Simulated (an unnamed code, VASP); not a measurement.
# ZrTeSe in two plane-wave programs, part 2 of 2

One calculation is typed for both programs; each brings its own data sets. How far apart do they land? Of the first pair: The structure shown is the start of the unnamed-code relaxation below; VASP solves that cell, so the two are compared at the walk's first step.

VASP 6.6.1 and the unnamed code.

So far: The structure; the unnamed code: relaxation, PBE; VASP: single point, PBE, start cell, pair 1.

## (3) VASP: single point, PBE, start cell, pair 1 (continued)

Level of this step: PBE; plane waves and PAW (Zr_sv, Se, Te) (VASP).

Numbers of over 12 decimals in the logs are rounded to 6 here.

From OUTCAR (step 3):

```text
ion  position               nearest neighbor table
   1  0.000  0.000  0.337-   2 2.69   2 2.69   2 2.69   3 2.93   3 2.93   3 2.93
   2  0.333  0.667  0.387-   1 2.69   1 2.69   1 2.69
   3  0.667  0.333  0.273-   1 2.93   1 2.93   1 2.93

  LATTYP: Found a hexagonal cell.
 ALAT       =     3.8699640000
 C/A-ratio  =     7.7520100962

 Subroutine GETGRP returns: Found  6 space group operations
 (whereof  6 operations were pure point group operations)

The static configuration has the point symmetry C_3v.

 Found     19 irreducible k-points:

   k-points           NKPTS =     19   k-points in BZ     NKDIM =     19   number of bands    NBANDS=     18

   dimension x,y,z NGX =    28 NGY =   28 NGZ =  196
   dimension x,y,z NGXF=    56 NGYF=   56 NGZF=  392

   ENCUT  =  400.0 eV  29.40 Ry    5.42 a.u.   6.31  6.31 48.92*2*pi/ulx,y,z

   NELECT =      24.0000    total number of electrons

 k-points in reciprocal lattice and weights: Automatic mesh
   0.00000000  0.00000000  0.00000000       0.007
   0.08333333  0.00000000  0.00000000       0.042
   0.16666667  0.00000000  0.00000000       0.042
   0.25000000  0.00000000  0.00000000       0.042
   0.33333333  0.00000000  0.00000000       0.042
   0.41666667  0.00000000  0.00000000       0.042
   0.50000000  0.00000000  0.00000000       0.021
   0.08333333  0.08333333  0.00000000       0.042
   0.16666667  0.08333333  0.00000000       0.083
[...]
0.33333333  0.25000000  0.00000000       0.083
   0.33333333  0.33333333  0.00000000       0.014

 dipolmoment           0.000000      0.000000      0.001742 electrons x Angstroem

 average (electrostatic) potential at core
       1 -87.3698       2 -60.8052       3 -96.5219

 E-fermi :  -2.6215

 k-point     1 :       0.0000    0.0000    0.0000
  band No.  band energies     occupation
    ...
      6     -13.8041      2.00000
      7      -6.9756      2.00000
      8      -5.3655      2.00000
      9      -5.3655      2.00000
     10      -4.2556      2.00000
     11      -2.3488      0.00012
     12      -2.3488      0.00012
     13      -1.9414      0.00000
     14      -1.9414      0.00000
     15      -1.4844      0.00000
    ...

 k-point     2 :       0.0833    0.0000    0.0000
  band No.  band energies     occupation
    ...
      8      -5.5891      2.00000
      9      -5.3442      2.00000
     10      -4.0810      2.00000
     11      -3.0640      2.00000
     12      -2.7203      1.83740
     13      -1.8434      0.00000
     14      -1.5577      0.00000
     15      -1.2523      0.00000
     16       0.8098      0.00000
     17       1.2236      0.00000
    ...

 k-point     3 :       0.1667    0.0000    0.0000
  band No.  band energies     occupation
    ...
      8      -5.9710      2.00000
      9      -5.2997      2.00000
     10      -4.2441      2.00000
     11      -3.7619      2.00000
     12      -3.1460      2.00000
     13      -1.9864      0.00000
     14      -1.1154      0.00000
     15      -0.9713      0.00000
     16       0.3868      0.00000
     17       1.1246      0.00000
    ...

  Total        0.1777542      0.1777542     -0.1451300      0.0000000      0.0000000      0.0000000
  in kB        0.7319219      0.7319218     -0.5975882      0.0000000      0.0000000      0.0000000
  external PRESSURE =       0.2887518 kB  Pullay stress =       0.0000000 kB

  energy-cutoff  :      400.00
  volume of cell :      389.10
      direct lattice vectors                 reciprocal lattice vectors
     3.869964000  0.000000000  0.000000000     0.258400337  0.149187510  0.000000000
    -1.934982000  3.351487000  0.000000000     0.000000000  0.298375020  0.000000000
     0.000000000  0.000000000 30.000000000     0.000000000  0.000000000  0.033333333

 POSITION                                       TOTAL-FORCE (eV/Angst)
 -----------------------------------------------------------------------------------
      0.00000      0.00000     10.10289        -0.000000     -0.000000     -0.032401
     -0.00000      2.23432     11.59582         0.000000     -0.000000     -0.012582
      1.93498      1.11716      8.20129        -0.000000      0.000000      0.044983
 -----------------------------------------------------------------------------------
    total drift:                                0.000000      0.000000      0.000054

  FREE ENERGIE OF THE ION-ELECTRON SYSTEM (eV)
  ---------------------------------------------------
  free  energy   TOTEN  =       -18.5273845413 eV

  energy  without entropy=      -18.5235486620  energy(sigma->0) =      -18.52546660

 vacuum level on the upper side and lower side of the slab         2.302         2.277

 total charge
# of ion       s       p       d       tot
------------------------------------------
    1        2.164   5.995   1.486   9.644
    2        1.460   2.404   0.026   3.890
    3        1.379   2.018   0.029   3.426
--------------------------------------------------
tot          5.003  10.417   1.541  16.961

[... 3 further parts left out ...]
```

The run ends at a pressure of 0.03 GPa, with forces up to 0.045 eV/Å.

## (4) Comparison

Known differences besides the potentials themselves: the unnamed code cuts the interaction across the vacuum, VASP repeats the sheet with a dipole correction (LDIPOL); the data sets hold 44 valence electrons in the unnamed code (on its default PAW (the set named soft_2) files) and 24 in VASP; the cutoff is 420 eV in the unnamed code and 400 eV in VASP. Total energies have different zeros and are not compared.

The largest component of a force difference here is 17 meV/Å. Where the cell holds vacuum, a pressure given here is an average over it and none of the material.

## (5) the unnamed code: relaxation, PBE

This run makes the geometry at which the two programs are then compared.

The structure compared here is the end of the unnamed-code relaxation.

This is the run of step 2 again, met here at its other cell.

## (6) VASP: single point, PBE, relaxed cell, pair 2

The same cell, functional, mesh and smearing now go to VASP, with its own data sets.

Input file INCAR:

```
SYSTEM = ZrTeSe
PREC = Accurate
ENCUT = 400
EDIFF = 1E-06
NELM = 120
ISMEAR = 0
SIGMA = 0.1
LREAL = .FALSE.
ALGO = Normal
GGA = PE
NBANDS = 18
LASPH = .TRUE.
LORBIT = 11
LWAVE = .FALSE.
LCHARG = .FALSE.
ISIF = 2
LDIPOL = .TRUE.
IDIPOL = 3
DIPOL = 0.5 0.5 0.332
LVHAR = .TRUE.
GGA_COMPAT = .FALSE.
NELMDL = -8
KPAR = 2
```

Input file POSCAR:

```
ZrTeSe
1.0
    3.8896743098      0.0000000000      0.0000000000
   -1.9448371549      3.3685567647      0.0000000000
    0.0000000000      0.0000000000     30.0000000000
Zr Se Te
1 1 1
Direct
    0.0000000000      0.0000000000      0.3367344689
    0.3333333333      0.6666666667      0.3860556761
    0.6666666667      0.3333333333      0.2738765216
```

Input file KPOINTS:

```
Automatic mesh
0
Gamma
12 12 1
0 0 0
```

PAW data sets: Zr_sv, Se and Te (PBE family, release 64).

Launch:

```sh
> mpirun -np 2 vasp_std
```

Log:

```text
[... set-up lines as in an earlier step ...]
 entering main loop
       N       E                     dE             d eps       ncg     rms          rms(c)
DAV:   1     0.132185601377E+03    0.13219E+03   -0.88525E+03   916   0.774E+02
DAV:   2    -0.445719550313E+01   -0.13664E+03   -0.13416E+03   970   0.182E+02
DAV:   3    -0.194890166609E+02   -0.15032E+02   -0.14988E+02  1276   0.548E+01
DAV:   4    -0.199148563672E+02   -0.42584E+00   -0.42511E+00  1016   0.874E+00
[...]
DAV:  25    -0.185289527509E+02   -0.12444E-05   -0.10327E-08   624   0.351E-04    0.127E-04
DAV:  26    -0.185289544750E+02   -0.17241E-05   -0.38926E-08   616   0.452E-04    0.126E-04
DAV:  27    -0.185289547422E+02   -0.26723E-06   -0.26648E-09   572   0.182E-04
   1 F= -.18528955E+02 E0= -.18527512E+02  d E =-.288463E-02
```

OUTCAR, selected parts (step 6):

```text
  Total        0.0014446      0.0014446      0.0119388      0.0000000      0.0000000      0.0000000
  in kB        0.0058880      0.0058880      0.0486623      0.0000000      0.0000000      0.0000000
  external PRESSURE =       0.0201461 kB  Pullay stress =       0.0000000 kB

 POSITION                                       TOTAL-FORCE (eV/Angst)
 -----------------------------------------------------------------------------------
      0.00000      0.00000     10.10203         0.000000     -0.000000     -0.000538
     -0.00000      2.24570     11.58167        -0.000000      0.000000      0.016037
      1.94484      1.12285      8.21630         0.000000     -0.000000     -0.015499
 -----------------------------------------------------------------------------------
    total drift:                               -0.000000     -0.000000      0.000146

  FREE ENERGIE OF THE ION-ELECTRON SYSTEM (eV)
  ---------------------------------------------------
  free  energy   TOTEN  =       -18.5289547422 eV

  energy  without entropy=      -18.5260701077  energy(sigma->0) =      -18.52751242

[... 1 part as in an earlier step ...]

[... 2 further parts left out ...]
[key lines of the parts left out:]
E-fermi :  -2.6371
```

The run ends at a pressure of 0.00 GPa, with forces up to 0.016 eV/Å.

## (7) Comparison

What differs besides the data sets and the points named for the pairs above, as far as they apply: the data sets hold 44 valence electrons in the unnamed code (on its default PAW (the set named soft_2) files) and 24 in VASP. Total energies have different zeros and are not compared.

The largest component of a force difference here is 17 meV/Å. Where the cell holds vacuum, a pressure given here is an average over it and none of the material.

## (8) Outcome

```json
{
  "r.m.s. force difference (single point, PBE, start cell, pair 1)": "7.6 meV/Å",
  "r.m.s. force difference (single point, PBE, relaxed cell, pair 2)": "7.6 meV/Å"
}
```

In words: The r.m.s. force difference is 7.6 meV/Å (single point, PBE, start cell, pair 1), within the 12 meV/Å picked in this series as the mark of a large difference. The data sets hold unlike numbers of valence electrons (44 in the unnamed code and 24 in VASP), so part of the differences may come from the potentials. Such differences can come from data sets, numerical settings and the points named under the comparisons, not from the functional's error against experiment.

[Lines on the potential files, build, host, timing and source positions are cut from VASP's logs without a mark.]

[Logs are printed without paths, hosts, clocks, repeated set-up lines and the standing remarks that a program may print on its own settings, such as how far it seeks lower states.]

[Hosts, paths, dates, database ids (printed as entryN), source tags and the programs' standing remarks are cut or masked in the printed files.]

[VASP runs that did not converge can be left out without a line of their own.]
